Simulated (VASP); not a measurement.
VASP input:

**POSCAR**
```
ZnSe
1
    0.0000000000     2.8350000000     2.8350000000
    2.8350000000     0.0000000000     2.8350000000
    2.8350000000     2.8350000000     0.0000000000
Zn Se
1 1
Direct
 -0.0123456790   0.0123456790   0.0299823633
  0.2500000000   0.2500000000   0.2500000000
```

### INCAR
```
SYSTEM = ZnSe
PREC = Accurate
ENCUT = 400
EDIFF = 1E-6
NELM = 100
ALGO = Normal
LREAL = .FALSE.
LASPH = .TRUE.
ISMEAR = 0
SIGMA = 0.05
GGA = PE
LMAXMIX = 4
LWAVE = .FALSE.
LCHARG = .FALSE.
ISIF = 2
IBRION = 2
NSW = 0
EDIFFG = -0.01
```

### KPOINTS
```
Automatic mesh
0
Gamma
6 6 6
0 0 0
```

POTCAR, in this order: Zn Se (PBE.64 set). Program: vasp_std.

What happens when VASP runs on this input?

There is a fault: NSW = 0, so the ions never move. The run ends without an error. Against the sound run, the energy per atom (σ→0) increases by 0.024 eV/atom; the pressure goes up by 0.47 GPa; the band gap drops by 0.11 eV.

### standard output
```
 POSCAR found type information on POSCAR ZnSe
 POSCAR found :  2 types and       2 ions
 Reading from existing POTCAR
 Reading from existing POTCAR
 LDA part: xc-table for (Slater+PW92), standard interpolation
 POSCAR, INCAR and KPOINTS ok, starting setup
 WAVECAR not read
 entering main loop
       N       E                     dE             d eps       ncg     rms          rms(c)
DAV:   1     0.773291990918E+02    0.77329E+02   -0.77037E+03  2920   0.134E+03
DAV:   2    -0.131159415181E+01   -0.78641E+02   -0.74913E+02  3162   0.247E+02
DAV:   3    -0.621990376077E+01   -0.49083E+01   -0.48876E+01  3587   0.643E+01
DAV:   4    -0.626362465421E+01   -0.43721E-01   -0.43713E-01  3152   0.650E+00
DAV:   5    -0.626386924078E+01   -0.24459E-03   -0.24458E-03  3547   0.464E-01    0.503E+00
DAV:   6    -0.598411343032E+01    0.27976E+00   -0.71066E-01  4343   0.295E+01    0.379E+00
DAV:   7    -0.596584276959E+01    0.18271E-01   -0.20113E-01  3262   0.452E+00    0.158E+00
DAV:   8    -0.596597785079E+01   -0.13508E-03   -0.44814E-03  3781   0.713E-01    0.485E-01
DAV:   9    -0.596622141807E+01   -0.24357E-03   -0.12194E-03  3192   0.308E-01    0.694E-02
DAV:  10    -0.596631216696E+01   -0.90749E-04   -0.14660E-04  3320   0.117E-01    0.183E-02
DAV:  11    -0.596632499017E+01   -0.12823E-04   -0.30977E-05  3297   0.530E-02    0.585E-03
DAV:  12    -0.596632628174E+01   -0.12916E-05   -0.34805E-06  3442   0.186E-02    0.400E-03
DAV:  13    -0.596632631703E+01   -0.35297E-07   -0.60810E-07  2116   0.847E-03
   1 F= -.59663263E+01 E0= -.59663263E+01  d E =-.354615E-12
```

### OUTCAR
```
------------------------ aborting loop because EDIFF is reached ----------------------------------------
  FORCE on cell =-STRESS in cart. coord.  units (eV):
  Direction    XX          YY          ZZ          XY          YZ          ZX
  --------------------------------------------------------------------------------------
  Total        0.6478888      0.7398320      0.7609218      0.1161969      0.7066961      0.3030790
  in kB       22.7783305     26.0108467     26.7523197      4.0852243     24.8458636     10.6555830
  external PRESSURE =      25.1804990 kB  Pullay stress =       0.0000000 kB
  volume of cell :       45.57
      direct lattice vectors                 reciprocal lattice vectors
     0.000000000  2.835000000  2.835000000    -0.176366843  0.176366843  0.176366843
     2.835000000  0.000000000  2.835000000     0.176366843 -0.176366843  0.176366843
     2.835000000  2.835000000  0.000000000     0.176366843  0.176366843 -0.176366843
  FREE ENERGIE OF THE ION-ELECTRON SYSTEM (eV)
  ---------------------------------------------------
  free  energy   TOTEN  =        -5.9663263170 eV

  energy  without entropy=       -5.9663263170  energy(sigma->0) =       -5.96632632
```
(Selected blocks of OUTCAR.)

To mend it, set NSW = 40.

The mended run (PBE GGA, plane waves, VASP's PBE PAW potentials (set 64)) converges, and its OSZICAR ends with
```
   8 F= -.60144581E+01 E0= -.60144581E+01  d E =-.883241E-05
```

The compound is ZnSe in the zinc blende structure. The cell was not relaxed at this level, atoms are displaced from their ideal sites.
